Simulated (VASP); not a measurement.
All values below come from PBE GGA, VASP's PBE PAW potentials (set 64) (plane waves; VASP).

A VASP calculation is set up with these files.

**INCAR**
```
ENCUT  =  400   ! plane-wave cut-off (eV)
SIGMA  =  0.1   ! width (eV)
NELM  =  100   ! most electronic steps
ISIF  =  2   ! forces and stress, cell fixed
LCHARG  =  F
ALGO  =  All   ! all-band CG
LASPH  =  T
LWAVE  =  F
PREC  =  Accurate
ISMEAR  =  1   ! Methfessel-Paxton
EDIFF  =  1E-6   ! SCF stop (eV)
LMAXMIX  =  6   ! l cut-off of mixed one-centre charges
SYSTEM  =  Tb
GGA  =  PE
LREAL  =  F
```

POSCAR:
```
Tb
1.0
  1.7552940000  -3.0989370000   0.0000000000
  1.7552940000   3.0989370000   0.0000000000
  0.0000000000   0.0000000000   5.6775380000
Tb
2
direct
  0.3333330000   0.6666670000   0.2500000000
  0.6843350000   0.3510010000   0.7500000000
```

KPOINTS:
```
Automatic mesh
0
Gamma
 11 11 6
```

POTCAR, in this order: Tb_3 (PBE.64 set). Program: vasp_std.

Output of the run:

**OSZICAR**
```
       N       E                     dE             d eps       ncg     rms           ort
DAV:   1     0.364278765333E+02    0.36428E+02   -0.77762E+03  3172   0.106E+03
DAV:   2    -0.723107927321E+01   -0.43659E+02   -0.42606E+02  3172   0.226E+02
DAV:   3    -0.903882678117E+01   -0.18077E+01   -0.16652E+01  3172   0.281E+01
DAV:   4    -0.907793458667E+01   -0.39108E-01   -0.38308E-01  3172   0.417E+00
DAV:   5    -0.907896049980E+01   -0.10259E-02   -0.10251E-02  3172   0.536E-01
SDA:   6    -0.907714463611E+01    0.18159E-02   -0.10251E-02  3172   0.476E-01   0.000E+00
CGA:   7    -0.908907564436E+01   -0.11931E-01   -0.11941E-01  3172   0.668E-02  -0.192E-03
CGA:   8    -0.909120756161E+01   -0.21319E-02   -0.21336E-02  3172   0.154E-02  -0.148E-04
CGA:   9    -0.909173273065E+01   -0.52517E-03   -0.52489E-03  3172   0.368E-03   0.228E-05
CGA:  10    -0.909185775416E+01   -0.12502E-03   -0.12503E-03  3172   0.848E-04  -0.181E-07
CGA:  11    -0.909189082457E+01   -0.33070E-04   -0.32687E-04  3172   0.181E-04   0.264E-05
CGA:  12    -0.909189656416E+01   -0.57396E-05   -0.56574E-05  3172   0.279E-05   0.168E-05
CGA:  13    -0.909189770047E+01   -0.11363E-05   -0.11073E-05  3172   0.749E-06   0.281E-06
SDA:  14    -0.909189807204E+01   -0.37157E-06   -0.52815E-06  3172   0.639E-06  -0.423E-06
   1 F= -.90918981E+01 E0= -.90920758E+01  d E =0.533256E-03
```

### OUTCAR
```
------------------------ aborting loop because EDIFF is reached ----------------------------------------
  FORCE on cell =-STRESS in cart. coord.  units (eV):
  Direction    XX          YY          ZZ          XY          YZ          ZX
  --------------------------------------------------------------------------------------
  Total        1.1432916      0.6773239      0.4669242     -0.0783222      0.0000000      0.0000000
  in kB       29.6561610     17.5692953     12.1116780     -2.0316214      0.0000000      0.0000000
  external PRESSURE =      19.7790448 kB  Pullay stress =       0.0000000 kB
  volume of cell :       61.77
      direct lattice vectors                 reciprocal lattice vectors
     1.755294000 -3.098937000  0.000000000     0.284852566 -0.161345649  0.000000000
     1.755294000  3.098937000  0.000000000     0.284852566  0.161345649  0.000000000
     0.000000000  0.000000000  5.677538000     0.000000000  0.000000000  0.176132683
 POSITION                                       TOTAL-FORCE (eV/Angst)
 -----------------------------------------------------------------------------------
      1.75529      1.03298      1.41938         0.050815     -0.022095      0.000000
      1.81732     -1.03298      4.25815        -0.050815      0.022095      0.000000
 -----------------------------------------------------------------------------------
    total drift:                                0.000003      0.000000      0.000000
  FREE ENERGIE OF THE ION-ELECTRON SYSTEM (eV)
  ---------------------------------------------------
  free  energy   TOTEN  =        -9.0918980720 eV

  energy  without entropy=       -9.0924313284  energy(sigma->0) =       -9.09207582
```
(Selected blocks of OUTCAR.)

The 4f electrons are frozen in the core of the lanthanide potential, so the 4f levels and their magnetism are missing. The run is not spin-polarised.

The crystal is Tb metal in a distorted hcp structure: the cell is strained away from hexagonal symmetry and was not relaxed at this level, and the atoms are displaced from their ideal sites. The run is one of a series of settings (ALGO = All against the base run), some of them coarse on purpose.
